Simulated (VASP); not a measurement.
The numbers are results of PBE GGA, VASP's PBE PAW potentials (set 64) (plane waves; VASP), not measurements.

The input files of a VASP run:

**INCAR**
```
LCHARG  =  F
SIGMA  =  0.2   # width (eV)
GGA  =  PE   # PBE
ISPIN  =  2
ISIF  =  2   # forces and stress, cell fixed
LORBIT  =  11   # lm-projected
ALGO  =  Normal   # blocked Davidson
ISMEAR  =  1
LWAVE  =  F
NELM  =  100
LMAXMIX  =  4
LASPH  =  T   # aspherical one-centre terms
PREC  =  Accurate
SYSTEM  =  CoPdO2
EDIFF  =  1E-6
LREAL  =  F   # projection in real space or not
ENCUT  =  400   # plane-wave cut-off (eV)
```

**KPOINTS**
```
Regular mesh
0
Gamma
 9 9 9
```

POSCAR:
```
CoPdO2
1
    1.4558860000     0.8405560000     6.0584560000
   -1.4558860000     0.8405560000     6.0584560000
    0.0000000000    -1.6811120000     6.0584560000
Co Pd O
1 1 2
Direct
  0.5000000000   0.5000000000   0.5000000000
  0.0000000000   0.0000000000   0.0000000000
  0.8875260000   0.8875260000   0.8875260000
  0.1124740000   0.1124740000   0.1124740000
```

POTCAR, in this order: Co Pd O (PBE.64 set). Program: vasp_std. The INCAR's line for the spin-polarised start is left out here.

The run wrote:

**OSZICAR**
```
       N       E                     dE             d eps       ncg     rms          rms(c)
DAV:   1     0.220920860079E+03    0.22092E+03   -0.13245E+04  7180   0.133E+03
DAV:   2    -0.121310530272E+02   -0.23305E+03   -0.21161E+03  7705   0.335E+02
DAV:   3    -0.313216511548E+02   -0.19191E+02   -0.18702E+02  8312   0.112E+02
DAV:   4    -0.316905526662E+02   -0.36890E+00   -0.36767E+00  8080   0.161E+01
DAV:   5    -0.317003317513E+02   -0.97791E-02   -0.97777E-02  8838   0.259E+00    0.303E+01
DAV:   6    -0.581261944441E+02   -0.26426E+02   -0.30105E+02  9341   0.184E+02    0.767E+01
DAV:   7    -0.306051691651E+02    0.27521E+02   -0.30332E+01  9585   0.890E+01    0.301E+01
DAV:   8    -0.259850453820E+02    0.46201E+01   -0.21634E+01 10594   0.105E+02    0.142E+01
DAV:   9    -0.258204820744E+02    0.16456E+00   -0.10481E+01 10011   0.293E+01    0.120E+01
DAV:  10    -0.256357775615E+02    0.18470E+00   -0.30909E-01  9314   0.601E+00    0.971E+00
DAV:  11    -0.254914775973E+02    0.14430E+00   -0.68525E-01 10116   0.895E+00    0.607E+00
DAV:  12    -0.255475467182E+02   -0.56069E-01   -0.21009E-01 10266   0.796E+00    0.342E+00
DAV:  13    -0.255334808088E+02    0.14066E-01   -0.10186E-01  9740   0.570E+00    0.303E+00
DAV:  14    -0.255663447122E+02   -0.32864E-01   -0.73104E-02  9518   0.363E+00    0.880E-01
DAV:  15    -0.255666560742E+02   -0.31136E-03   -0.16194E-02 10533   0.194E+00    0.756E-01
DAV:  16    -0.255655707990E+02    0.10853E-02   -0.27982E-03 10238   0.597E-01    0.719E-01
DAV:  17    -0.255670630046E+02   -0.14922E-02   -0.13362E-03  9554   0.631E-01    0.271E-01
DAV:  18    -0.255673062888E+02   -0.24328E-03   -0.45239E-04 10795   0.361E-01    0.443E-02
DAV:  19    -0.255673093349E+02   -0.30462E-05   -0.44640E-05 10821   0.958E-02    0.354E-02
DAV:  20    -0.255673064071E+02    0.29278E-05   -0.25121E-05 10017   0.673E-02    0.269E-02
DAV:  21    -0.255673056007E+02    0.80645E-06   -0.65787E-06  7624   0.451E-02
   1 F= -.25567306E+02 E0= -.25567928E+02  d E =0.186624E-02  mag=    -0.0007
```

File OUTCAR:
```
------------------------ aborting loop because EDIFF is reached ----------------------------------------
  FORCE on cell =-STRESS in cart. coord.  units (eV):
  Direction    XX          YY          ZZ          XY          YZ          ZX
  --------------------------------------------------------------------------------------
  Total       -3.9061556     -3.9061540     -4.6358853      0.0000000      0.0000000      0.0000000
  in kB     -140.6866510   -140.6865928   -166.9690728      0.0000000      0.0000000      0.0000000
  external PRESSURE =    -149.4474389 kB  Pullay stress =       0.0000000 kB
  volume of cell :       44.48
      direct lattice vectors                 reciprocal lattice vectors
     1.455886000  0.840556000  6.058456000     0.343433483  0.198281455  0.055019519
    -1.455886000  0.840556000  6.058456000    -0.343433483  0.198281455  0.055019519
     0.000000000 -1.681112000  6.058456000     0.000000000 -0.396562910  0.055019519
 POSITION                                       TOTAL-FORCE (eV/Angst)
 -----------------------------------------------------------------------------------
      0.00000      0.00000      9.08768         0.000000     -0.000000      0.000000
      0.00000      0.00000      0.00000         0.000000      0.000000     -0.000000
      0.00000      0.00000     16.13111         0.000000      0.000000     -0.246786
      0.00000      0.00000      2.04426         0.000000      0.000000      0.246786
 -----------------------------------------------------------------------------------
    total drift:                                0.000000     -0.000000      0.000000
  FREE ENERGIE OF THE ION-ELECTRON SYSTEM (eV)
  ---------------------------------------------------
  free  energy   TOTEN  =       -25.5673056007 eV

  energy  without entropy=      -25.5691718448  energy(sigma->0) =      -25.56792768

 total charge

# of ion       s       p       d       tot
------------------------------------------
    1        0.394   0.572   7.251   8.218
    2        0.437   0.396   8.421   9.254
    3        1.586   3.410   0.000   4.996
    4        1.586   3.410   0.000   4.996
--------------------------------------------------
tot          4.003   7.789  15.672  27.464

 magnetization (x)

# of ion       s       p       d       tot
------------------------------------------
    1        0.000   0.000  -0.000  -0.000
    2        0.000  -0.000   0.000   0.000
    3       -0.000   0.000   0.000   0.000
    4       -0.000   0.000   0.000   0.000
--------------------------------------------------
tot         -0.000   0.000  -0.000  -0.000
```
(Selected blocks of OUTCAR.)

### OUTCAR
```
 val. band max:        6.7853973287   @ k =   0.4444   0.3333   0.0000

 cond. band min:       6.8064229195   @ k =  -0.2222  -0.3333   0.1111


 Fermi energy:         6.8005765412

 spin component 1

 k-point     1 :       0.0000    0.0000    0.0000
  band No.  band energies     occupation
      1     -13.5560      1.00000
      2     -11.9139      1.00000
      3      -1.1351      1.00000
      4       1.1927      1.00000
      5       1.1927      1.00000
      6       2.1226      1.00000
      7       3.1649      1.00000
      8       4.1830      1.00000
      9       4.1830      1.00000
     10       4.4138      1.00000
     11       4.4138      1.00000
     12       5.1780      1.00000
     13       5.1780      1.00000
     14       5.4148      1.00000
     15       5.4148      1.00000
     16       5.8475      1.00000
     17       8.6386     -0.00000
     18       8.6386     -0.00000
     19       9.3221     -0.00000
     20      13.0954      0.00000
     21      15.5230      0.00000

 k-point     2 :       0.1111   -0.0000    0.0000
  band No.  band energies     occupation
      1     -13.4331      1.00000
      2     -11.9044      1.00000
      3      -0.9916      1.00000
      4       0.8993      1.00000
      5       1.2571      1.00000
      6       2.3257      1.00000
      7       3.3830      1.00000
      8       3.6089      1.00000
      9       3.8209      1.00000
     10       4.3283      1.00000
     11       4.6223      1.00000
     12       5.0185      1.00000
     13       5.1743      1.00000
     14       5.5395      1.00000
     15       5.6961      1.00000
     16       5.8915      1.00000
     17       8.3681     -0.00000
     18       8.5463     -0.00000
     19       9.5349     -0.00000
     20      13.6462      0.00000
     21      15.8459      0.00000

 k-point     3 :       0.2222   -0.0000    0.0000
  band No.  band energies     occupation
      1     -13.1025      1.00000
...
```

At this cut-off the stress carries a Pulay error, which pulls relaxed volumes low. The run has a spin-polarised start. Other spin orders were not tried in this run.

The structure is a computed database's CoPdO2 entry with its cell rescaled; how it stands against other phases isn't given here. The cell was not relaxed at this level and is stretched, which is the main reason for the large negative pressure. The crystal is a metal here: the small distance between the printed band edges comes from the finite k-mesh and is no gap.
